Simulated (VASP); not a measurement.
# NiMoIrPdW (P3m1) in VASP: a series of runs

Runs on NiMoIrPdW. Level: PBE. Tasks: density of states, optical spectrum, electric field gradients, band structure.

All numbers are computed with VASP 6.6.1; they aren't measurements. Logs are shortened: lines on timing, memory, paths and dates and some standing lists are left out, and cuts for length are marked.

### 1 The structure

Symmetry: P3m1, No. 156, trigonal system. Conventional cell: a = 2.766 Å, b = 2.766 Å, c = 11.023 Å, α = 90.00°, β = 90.00°, γ = 120.00°. Ni (site symmetry 3m) is surrounded by 3 Mo at 2.60 Å and 3 Pd at 2.71 Å and 6 Ni at 2.77 Å. Around Mo (site symmetry 3m) lie 3 Ni at 2.60 Å and 6 Mo at 2.77 Å and 3 Ir at 2.82 Å. Around Pd (site symmetry 3m) lie 3 Ni at 2.71 Å and 3 W at 2.74 Å and 6 Pd at 2.77 Å. Ir (site symmetry 3m) is surrounded by 3 W at 2.74 Å and 6 Ir at 2.77 Å and 3 Mo at 2.82 Å. W (site symmetry 3m) has 3 Pd at 2.74 Å and 3 Ir at 2.74 Å and 6 W at 2.77 Å as nearest neighbours.

The cell was built by a generator and needn't be a form met in nature.

### 2 Density of states, PBE, collinear spin, ferromagnetic start

Input file POSCAR:

```
NiMoIrPdW
1.0
    2.7660900000      0.0000000000      0.0000000000
   -1.3830500000      2.3955100000      0.0000000000
    0.0000000000      0.0000000000     11.0227800000
Ni Mo Pd Ir W
1 1 1 1 1
Direct
    0.3333300000      0.6666700000      0.5971100000
    0.0000000000      0.0000000000      0.4107400000
    0.6666700000      0.3333300000      0.7952000000
    0.6666700000      0.3333300000      0.1996100000
    0.3333300000      0.6666700000      0.9973400000
```

Input file INCAR.step1:

```
PREC = Accurate
ENCUT = 520
EDIFF = 1E-6
ISMEAR = -1
SIGMA = 0.05
LREAL = False
LASPH = True
NELM = 100
ALGO = Fast
ISIF = 2
LWAVE = False
LCHARG = True
ISPIN = 2
MAGMOM = 1 1 0 0.6 0
LMAXMIX = 4
GGA = PE
NBANDS = 40
KPAR = 4
```

Input file KPOINTS.step1:

```
regular mesh
0
Gamma
  11 11 3
```

Input file INCAR.step2:

```
PREC = Accurate
ENCUT = 520
EDIFF = 1E-6
ISMEAR = -5
SIGMA = 0.05
LREAL = False
LASPH = True
NELM = 100
ALGO = Fast
ISIF = 2
LWAVE = False
LCHARG = False
ISPIN = 2
MAGMOM = 1 1 0 0.6 0
LORBIT = 11
LMAXMIX = 4
GGA = PE
NBANDS = 40
KPAR = 4
NEDOS = 2001
ICHARG = 11
```

Input file KPOINTS.step2:

```
regular mesh
0
Gamma
  17 17 5
```

Potentials or basis: VASP PAW PBE potentials, release 64 (Ni, Mo_sv, Pd, Ir, W_sv).

On the command line:

```console
$ cat potpaw_PBE.64/Ni/POTCAR potpaw_PBE.64/Mo_sv/POTCAR potpaw_PBE.64/Pd/POTCAR potpaw_PBE.64/Ir/POTCAR potpaw_PBE.64/W_sv/POTCAR > POTCAR
$ cp INCAR.step1 INCAR
$ cp KPOINTS.step1 KPOINTS
$ mpirun -np 4 vasp_std > vasp.out
$ cp INCAR.step2 INCAR
$ cp KPOINTS.step2 KPOINTS
$ mpirun -np 4 vasp_std > vasp.out
```

OUTCAR:

```text
PREC = Accurate
   ENCUT = 520
   EDIFF = 1E-6
   ISMEAR = -5
   LREAL = False
   LASPH = True
   NELM = 100
   ISIF = 2
   ISPIN = 2
   LORBIT = 11
   GGA = PE
   ICHARG = 11

 ion  position               nearest neighbor table
   1  0.333  0.667  0.597-   2 2.60   2 2.60   2 2.60   3 2.71   3 2.71   3 2.71
   2  0.000  0.000  0.411-   1 2.60   1 2.60   1 2.60   4 2.82   4 2.82   4 2.82
   3  0.667  0.333  0.795-   1 2.71   1 2.71   1 2.71   5 2.74   5 2.74   5 2.74
   4  0.667  0.333  0.200-   5 2.74   5 2.74   5 2.74   2 2.82   2 2.82   2 2.82
   5  0.333  0.667  0.997-   3 2.74   3 2.74   3 2.74   4 2.74   4 2.74   4 2.74

  LATTYP: Found a hexagonal cell.
 ALAT       =     2.7660900000
 C/A-ratio  =     3.9849679512

  Lattice vectors:

 A1 = (   2.7660900000,   0.0000000000,   0.0000000000)
 A2 = (  -1.3830500000,   2.3955100000,   0.0000000000)
 A3 = (   0.0000000000,   0.0000000000,  11.0227800000)

Analysis of symmetry for initial positions (statically):
=====================================================================
 Subroutine PRICEL returns:
 Original cell was already a primitive cell.

 Routine SETGRP: Setting up the symmetry group for a
 hexagonal supercell.

 Subroutine GETGRP returns: Found  2 space group operations
 (whereof  2 operations were pure point group operations)
 out of a pool of 24 trial point group operations.

The static configuration has the point symmetry C_1h.

Analysis of symmetry for dynamics (positions and initial velocities):
=====================================================================
 Subroutine PRICEL returns:
 Original cell was already a primitive cell.

 Routine SETGRP: Setting up the symmetry group for a
 hexagonal supercell.

 Subroutine GETGRP returns: Found  2 space group operations
 (whereof  2 operations were pure point group operations)
 out of a pool of 24 trial point group operations.

The dynamic configuration has the point symmetry C_1h.

Analysis of structural, dynamic, and magnetic symmetry:
=====================================================================
 Subroutine PRICEL returns:
 Original cell was already a primitive cell.

 Routine SETGRP: Setting up the symmetry group for a
 hexagonal supercell.

 Subroutine GETGRP returns: Found  2 space group operations
 (whereof  2 operations were pure point group operations)
 out of a pool of 24 trial point group operations.

The overall configuration has the point symmetry C_1h.

 Subroutine INISYM returns: Found  2 space group operations
 (whereof  2 operations are pure point group operations),
 and found     1 'primitive' translations

----------------------------------------------------------------------------------------

                                     Primitive cell

  volume of cell :      73.0391

  direct lattice vectors                    reciprocal lattice vectors
     2.766090000  0.000000000  0.000000000     0.361521136  0.208724575  0.000000000
    -1.383050000  2.395510000  0.000000000     0.000000000  0.417447642  0.000000000
     0.000000000  0.000000000 11.022780000     0.000000000  0.000000000  0.090721216

  length of vectors
     2.766090000  2.766097515 11.022780000     0.417448776  0.417447642  0.090721216

  position of ions in fractional coordinates (direct lattice)
     0.333330000  0.666670000  0.597110000
     0.000000000  0.000000000  0.410740000
     0.666670000  0.333330000  0.795200000
     0.666670000  0.333330000  0.199610000
     0.333330000  0.666670000  0.997340000

  ion indices of the primitive-cell ions
   primitive index   ion index
                 1           1
                 2           2
                 3           3
                 4           4
                 5           5

----------------------------------------------------------------------------------------

 KPOINTS: regular mesh

Automatic generation of k-mesh.
 Grid dimensions read from file:
 generate k-points for:   17   17    5

 Generating k-lattice:

  Cartesian coordinates                     Fractional coordinates (reciprocal lattice)
     0.021265949  0.012277916  0.000000000     0.058823529  0.000000000  0.000000000
     0.000000000  0.024555744  0.000000000     0.000000000  0.058823529  0.000000000
     0.000000000  0.000000000  0.018144243     0.000000000  0.000000000  0.200000000

  Length of vectors
     0.024555810  0.024555744  0.018144243

  Shift w.r.t. Gamma in fractional coordinates (k-lattice)
     0.000000000  0.000000000  0.000000000

 TETIRR: Found   2175 inequivalent tetrahedra from     8670

 Subroutine IBZKPT returns following result:
 ===========================================

 Found    387 irreducible k-points:

 Following reciprocal coordinates:
            Coordinates               Weight
  0.000000  0.000000  0.000000      1.000000
  0.058824  0.000000  0.000000      4.000000
 -0.058824  0.058824  0.000000      2.000000
  0.117647 -0.000000  0.000000      4.000000
 -0.117647  0.117647  0.000000      2.000000
  0.176471  0.000000  0.000000      4.000000
[... 16 lines left out ...]
  0.176471  0.058824  0.000000      4.000000
 -0.058824  0.235294  0.000000      4.000000
 [... further k-points ...]
   k-points           NKPTS =    387   k-points in BZ     NKDIM =    387   number of bands    NBANDS=     40
   number of dos      NEDOS =   2001   number of ions     NIONS =      5
   total plane-waves  NPLWV =  48384
   dimension x,y,z NGX =    24 NGY =   24 NGZ =   84
   dimension x,y,z NGXF=    48 NGYF=   48 NGZF=  168
   ions per type =               1   1   1   1   1
   NGX,Y,Z   is equivalent  to a cutoff of  14.42, 14.42, 12.67 a.u.
   NGXF,Y,Z  is equivalent  to a cutoff of  28.85, 28.85, 25.34 a.u.
 SYSTEM =  unknown system
   PREC   = accura    normal or accurate (medium, high low for compatibility)
   ISTART =      0    job   : 0-new  1-cont  2-samecut
   ICHARG =     11    charge: 1-file 2-atom 10-const
   ISPIN  =      2    spin polarized calculation?
   LNONCOLLINEAR =      F non collinear calculations
   LSORBIT =      F    spin-orbit coupling
   LASPH  =      T    aspherical Exc in radial PAW
   ENCUT  =  520.0 eV  38.22 Ry    6.18 a.u.   5.14  5.14 20.50*2*pi/ulx,y,z
   NELM   =    100;   NELMIN=  2; NELMDL=  0     # of ELM steps
   EDIFF  = 0.1E-05   stopping-criterion for ELM
   LREAL  =      F    real-space projection
   EDIFFG = 0.1E-04   stopping-criterion for IOM
   NSW    =      0    number of steps for IOM
   IBRION =     -1    ionic relax: 0-MD 1-quasi-New 2-CG
   NFREE  =      0    steps in history (QN), initial steepest desc. (CG)
   ISIF   =      2    stress and relaxation
   ISYM   =      2    0-nonsym 1-usesym 2-fastsym
   POTIM  = 0.5000    time-step for ionic-motion
   TEBEG  =    0.0;   TEEND  =   0.0 temperature during run
   PSTRESS=    0.0 pullay stress
   NELECT =      57.0000    total number of electrons
   NUPDOWN=      -1.0000    fix difference up-down
   EMIN   =  10.00;   EMAX   =-10.00  energy-range for DOS
   EFERMI =   0.00;   METHOD = LEGACY
   ISMEAR =    -5;   SIGMA  =   0.05  broadening in eV -4-tet -1-fermi 0-gaus
   EFERMI_NEDOS =   21; number of points for ismear=-14 and -15
   IALGO  =     68    algorithm
   IMIX   =      4    mixing-type and parameters
     AMIX     =   0.40;   BMIX     =  1.00
     AMIX_MAG =   1.60;   BMIX_MAG =  1.00
  volume/ion in A,a.u.               =      14.61        98.58
  Fermi-wavevector in a.u.,A,eV,Ry     =   1.507236  2.848263 30.909183  2.271761
  Thomas-Fermi vector in A             =   2.617849
   LORBIT       =     11    0 simple, 1 ext, 2 COOP (PROOUT), +10 PAW based schemes
   GGA     = PE    functional components
   LHFCALC =     F    Hartree Fock is set to
   AEXX    =    0.0000 exact exchange contribution
   IVDW    =     0    specifies the selected vdW correction
   LEPSILON=     F    determine dielectric tensor
   LRPA    =     F    only Hartree local field effects (RPA)
 spin polarized calculation
 RMM-DIIS sequential band-by-band and
 Fermi weights with tetrahedron method with Bloechl corrections
  energy-cutoff  :      520.00
  volume of cell :       73.04
 maximum number of plane-waves:      1985
 NGX is ok and might be reduce to    24

 number of electron      56.9999996 magnetization      -0.0003317

 Free energy of the ion-electron system (eV)
  ---------------------------------------------------
  ext. energy  EPLUGINS =         0.00000000
  ---------------------------------------------------
  free energy    TOTEN  =       -43.39003373 eV

  energy without entropy =      -43.39003373  energy(sigma->0) =      -43.39003373

 E-fermi :  10.4847     XC(G=0): -13.3386

 val. band max:       10.5339355145   @ k =   0.3529   0.0588   0.2000
 cond. band min:      10.4402517277   @ k =   0.1765   0.1765   0.4000
 fundamental gap:     -0.0936837868
 Fermi energy:        10.4847235638

 spin component 1

 k-point     1 :       0.0000    0.0000    0.0000
  band No.  band energies     occupation
      1     -63.6488      1.00000
      2     -50.5848      1.00000
      3     -28.0408      1.00000
      4     -27.2169      1.00000
      5     -27.2169      1.00000
      6     -24.7700      1.00000
[... 32 lines left out ...]
     39      19.8187      0.00000
[... 988 lines left out ...]
     39      20.7578      0.00000
     40      21.2127      0.00000

 [... further k-points ...]

 spin component 2

 k-point     1 :       0.0000    0.0000    0.0000
  band No.  band energies     occupation
      1     -63.6488      1.00000
      2     -50.5848      1.00000
      3     -28.0408      1.00000
      4     -27.2169      1.00000
      5     -27.2169      1.00000
      6     -24.7700      1.00000
[... 32 lines left out ...]
     39      19.8186      0.00000
[... 988 lines left out ...]
     39      20.7578      0.00000
     40      21.2126      0.00000

 [... further k-points ...]
[... 5 lines left out ...]
  --------------------------------------------------------------------------------------
  -------------------------------------------------------------------------------------
  Total        0.7575317      0.7672452     -0.1561422      0.0084073      0.0051568     -0.0089320
  in kB       16.6171276     16.8302021     -3.4251168      0.1844221      0.1131197     -0.1959319
  external PRESSURE =      10.0074043 kB  Pullay stress =       0.0000000 kB

 VOLUME and BASIS-vectors are now :
 -----------------------------------------------------------------------------
  energy-cutoff  :      520.00
  volume of cell :       73.04
      direct lattice vectors                 reciprocal lattice vectors
     2.766090000  0.000000000  0.000000000     0.361521136  0.208724575  0.000000000
    -1.383050000  2.395510000  0.000000000     0.000000000  0.417447642  0.000000000
     0.000000000  0.000000000 11.022780000     0.000000000  0.000000000  0.090721216

 POSITION                                       TOTAL-FORCE (eV/Angst)
 -----------------------------------------------------------------------------------
     -0.00002      1.59701      6.58181        -0.000662      0.000382     -0.041763
      0.00000      0.00000      4.52750         0.000060     -0.000035      0.071954
      1.38306      0.79850      8.76531        -0.000142      0.000082     -0.080693
      1.38306      0.79850      2.20026         0.000350     -0.000202      0.023606
     -0.00002      1.59701     10.99346         0.000394     -0.000228      0.026897
 -----------------------------------------------------------------------------------
    total drift:                               -0.000005      0.000002     -0.004698

  FREE ENERGIE OF THE ION-ELECTRON SYSTEM (eV)
  ---------------------------------------------------
  free  energy   TOTEN  =       -43.3900337291 eV

  energy  without entropy=      -43.3900337291  energy(sigma->0) =      -43.39003373

 total charge

# of ion       s       p       d       tot
------------------------------------------
    1        0.465   0.395   8.318   9.179
    2        2.375   6.183   3.904  12.462
    3        0.536   0.562   8.500   9.598
    4        0.690   0.722   6.943   8.355
    5        2.411   6.310   3.349  12.070
--------------------------------------------------
tot          6.477  14.173  31.014  51.663

 magnetization (x)

# of ion       s       p       d       tot
------------------------------------------
    1       -0.000  -0.000  -0.000  -0.000
    2       -0.000  -0.000  -0.000  -0.000
    3        0.000   0.000  -0.000  -0.000
    4        0.000  -0.000   0.000   0.000
    5       -0.000   0.000  -0.000  -0.000
--------------------------------------------------
tot         -0.000  -0.000  -0.000  -0.000
```

It took 15 min on 4 MPI ranks of Intel Xeon Platinum 8488C (Sapphire Rapids), shared host; peak memory 1.7 GiB.

Results:

- Net moment: 0.00 μB per cell
- Valence electrons inside the program's atomic spheres: Ni 9.18; Mo 12.46; Pd 9.60; Ir 8.36; W 12.07

States per cell in windows of 1 eV (zero at the Fermi level; states under -8 eV left out):
| from (eV) | up | down | Ni1_d_down | Ni1_d_up | Pd3_d_down | Pd3_d_up | Ir4_d_up | Ir4_d_down |
| --- | --- | --- | --- | --- | --- | --- | --- | --- |
| -8.0 | 0.21 | 0.21 | 0.00 | 0.00 | 0.00 | 0.00 | 0.01 | 0.01 |
| -7.0 | 0.88 | 0.88 | 0.00 | 0.00 | 0.04 | 0.04 | 0.24 | 0.24 |
| -6.0 | 2.08 | 2.08 | 0.02 | 0.02 | 0.40 | 0.40 | 0.57 | 0.57 |
| -5.0 | 2.87 | 2.87 | 0.09 | 0.09 | 0.91 | 0.91 | 0.60 | 0.60 |
| -4.0 | 3.37 | 3.37 | 0.38 | 0.38 | 1.03 | 1.03 | 0.57 | 0.57 |
| -3.0 | 3.94 | 3.94 | 0.82 | 0.82 | 1.01 | 1.01 | 0.73 | 0.73 |
| -2.0 | 4.57 | 4.58 | 1.95 | 1.95 | 0.55 | 0.55 | 0.50 | 0.50 |
| -1.0 | 2.79 | 2.79 | 1.01 | 1.01 | 0.38 | 0.38 | 0.27 | 0.27 |
| 0.0 | 2.23 | 2.23 | 0.34 | 0.34 | 0.20 | 0.20 | 0.35 | 0.35 |
| 1.0 | 1.83 | 1.83 | 0.14 | 0.14 | 0.10 | 0.10 | 0.30 | 0.30 |
| 2.0 | 1.82 | 1.82 | 0.07 | 0.07 | 0.10 | 0.10 | 0.25 | 0.25 |
| 3.0 | 1.10 | 1.10 | 0.04 | 0.04 | 0.05 | 0.05 | 0.11 | 0.11 |
| 4.0 | 0.87 | 0.87 | 0.03 | 0.03 | 0.04 | 0.04 | 0.06 | 0.06 |
| 5.0 | 0.79 | 0.79 | 0.03 | 0.03 | 0.04 | 0.04 | 0.05 | 0.05 |
| 6.0 | 0.66 | 0.66 | 0.03 | 0.03 | 0.04 | 0.04 | 0.04 | 0.04 |
| 7.0 | 0.57 | 0.57 | 0.03 | 0.03 | 0.03 | 0.03 | 0.03 | 0.03 |

Caveat: tetrahedron occupations give inexact forces and stress in metals.

(Part 1 of 3 ends here.)
